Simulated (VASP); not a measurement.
Given:

```
MnAs
1.0
    3.70738     0.00000     0.00000
   -1.85369     3.21069     0.00000
    0.00000     0.00000     5.65507
Mn As
2 2
Direct
  0.00000   0.00000   0.00000
  0.00000   0.00000   0.50000
  0.66667   0.33333   0.75000
  0.33333   0.66667   0.25000
```

Computed with PBE GGA, VASP's PBE PAW potentials (set 64) (plane waves; VASP). Settings: 300 eV cut-off, 7×7×4 Γ-centred mesh, Fermi-Dirac smearing of 0.10 eV, potentials Mn_pv As.

The run is spin-polarised and ends ferromagnetic. Other spin orders were not tried in this run.

Problem. Give the spin-up energies of bands 12 to 25 at the high-symmetry points, in eV from the Fermi level.

Solution. 
```
band      Γ      M      K      A      L      H
----  -----  -----  -----  -----  -----  -----
12    -3.44  -3.94  -3.81  -3.52  -3.55  -4.75
13    -2.92  -3.52  -3.81  -3.52  -3.47  -3.57
14    -2.92  -3.37  -2.73  -3.52  -3.47  -3.57
15    -2.69  -2.34  -2.56  -2.52  -2.48  -2.51
16    -2.69  -2.16  -2.21  -2.52  -2.48  -2.51
17    -1.78  -2.11  -2.21  -2.52  -2.23  -2.11
18    -1.78  -2.09  -1.99  -2.52  -2.23  -2.11
19    -0.40  -2.08  -1.99  -0.98  -1.90  -1.49
20     0.57  -1.83  -1.62  -0.98  -1.90  -1.49
21     0.57  -1.59  -0.42   2.08   0.50  -1.45
22     1.57  -0.50  -0.42   2.08   0.50  -1.45
23     2.90   1.13   0.33   2.08   1.37   2.81
24     2.90   3.22   0.33   2.08   1.37   2.81
25     3.81   4.79   2.99   5.53   4.15   5.64
```

Problem. Give the spin-down energies of bands 12 to 25 at the high-symmetry points, in eV from the Fermi level.

Solution. 
| band | Γ | M | K | A | L | H |
|---|---|---|---|---|---|---|
| 12 | -1.16 | -3.14 | -3.00 | -2.02 | -2.43 | -4.43 |
| 13 | -0.15 | -2.73 | -3.00 | -2.02 | -2.32 | -2.19 |
| 14 | -0.15 | -2.07 | -2.67 | -2.02 | -2.32 | -2.19 |
| 15 | 0.01 | -1.33 | -0.06 | 0.41 | -0.07 | 0.48 |
| 16 | 0.01 | 0.66 | 0.68 | 0.41 | -0.07 | 0.48 |
| 17 | 0.52 | 0.77 | 0.68 | 0.41 | 0.95 | 0.56 |
| 18 | 0.52 | 0.77 | 1.03 | 0.41 | 0.95 | 0.56 |
| 19 | 1.29 | 0.83 | 1.03 | 0.75 | 1.07 | 1.17 |
| 20 | 1.29 | 1.40 | 1.04 | 0.75 | 1.07 | 1.17 |
| 21 | 1.41 | 1.40 | 1.78 | 3.17 | 2.10 | 1.49 |
| 22 | 2.53 | 1.97 | 1.78 | 3.17 | 2.10 | 1.49 |
| 23 | 3.90 | 3.28 | 2.41 | 3.17 | 3.02 | 4.04 |
| 24 | 4.33 | 4.46 | 2.41 | 3.17 | 3.02 | 4.04 |
| 25 | 4.33 | 5.00 | 4.42 | 6.08 | 4.66 | 6.23 |

It has no gap at this level: it comes out as a metal or semimetal.

The structure comes from a computed database's MnAs entry; how it stands against other phases isn't given here. The cell was not relaxed at this level.
